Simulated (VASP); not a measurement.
Set up this calculation in VASP 6.6.1, as the native input.

| Property | Result |
| --- | --- |
| Task | single point |
| Functional | PBE0(alpha) |
| Potentials or basis | VASP PAW PBE potentials, release 64 (Ir, S) |
| Cutoff | 520 eV |
| k mesh | 5 × 5 × 3 |
| Occupations | fermi-dirac, width 0.05 eV |
| Spin | no spin polarisation |
| Share of exact exchange | 0.1 |
| Grid for exact exchange (PRECFOCK) | Fast |
| Exchange at q = 0 | truncated |
| Further INCAR settings | ALGO = Normal; EDIFF = 1e-06 |

Crystal: IrS.

```
Ir S
1.0
     3.48970    0.00000    0.00000
    -1.74485    3.02217    0.00000
     0.00000    0.00000    4.34569
Ir S
1 1
Direct
  0.00000 0.00000 0.50000
  0.66667 0.33333 0.00000
```

The cell was built by a generator and needn't be a form met in nature.

The input as run:

POSCAR

```
IrS
1.0
    3.4896986500      0.0000000000      0.0000000000
   -1.7448493200      3.0221676800      0.0000000000
    0.0000000000      0.0000000000      4.3456873700
Ir S
1 1
Direct
    0.0000000000      0.0000000000      0.5000000000
    0.6666666700      0.3333333300      0.0000000000
```

INCAR.step1

```
ALGO     = Normal         # electronic algorithm
EDIFF    = 1E-5           # SCF threshold, eV
ENCUT    = 520            # plane-wave cutoff, eV
GGA      = PE             # functional
ISIF     = 2              # what is computed and relaxed
ISMEAR   = -1             # smearing method
LASPH    = True           # aspherical terms in the spheres
LCHARG   = False          # write CHGCAR
LREAL    = False          # projectors in reciprocal space
LWAVE    = True           # write WAVECAR
NELM     = 60             # most SCF steps
PREC     = Accurate       # precision mode
SIGMA    = 0.05           # smearing width, eV
```

INCAR.step2

```
AEXX     = 0.1            # exact-exchange fraction
ALGO     = Normal         # electronic algorithm
EDIFF    = 1E-6           # SCF threshold, eV
ENCUT    = 520            # plane-wave cutoff, eV
GGA      = PE             # functional
HFRCUT   = -1           
ISIF     = 2              # what is computed and relaxed
ISMEAR   = -1             # smearing method
ISTART   = 1            
LASPH    = True           # aspherical terms in the spheres
LCHARG   = False          # write CHGCAR
LHFCALC  = True           # exact exchange
LREAL    = False          # projectors in reciprocal space
LWAVE    = False          # write WAVECAR
NELM     = 60             # most SCF steps
PREC     = Accurate       # precision mode
PRECFOCK = Fast         
SIGMA    = 0.05           # smearing width, eV
```

KPOINTS

```
k-points
0
Gamma
  5 5 3
```

Potentials or basis: VASP PAW PBE potentials, release 64 (Ir, S).

Launch:

```bash
$ cat potpaw_PBE.64/Ir/POTCAR potpaw_PBE.64/S/POTCAR > POTCAR
$ cp INCAR.step1 INCAR
$ mpirun -np 1 vasp_std > vasp.out
$ cp INCAR.step2 INCAR
$ mpirun -np 1 vasp_std > vasp.out
```

Results of the run:

* Pressure: -29.9 GPa
* Band gap on the k mesh: none (metal or under the smearing width)

Caveat: the k mesh is coarse (spacing up to 0.48 Å⁻¹), so the values aren't converged, least of all with exact exchange; the pressure on the cell as given is tens of GPa; the PAW data sets were made with another functional, which shifts forces and pressure a little.

Run time: 76 s on 1 thread of Intel(R) Xeon(R) 6975P-C (Granite Rapids), with other jobs on the host, peak memory 0.17 GiB.
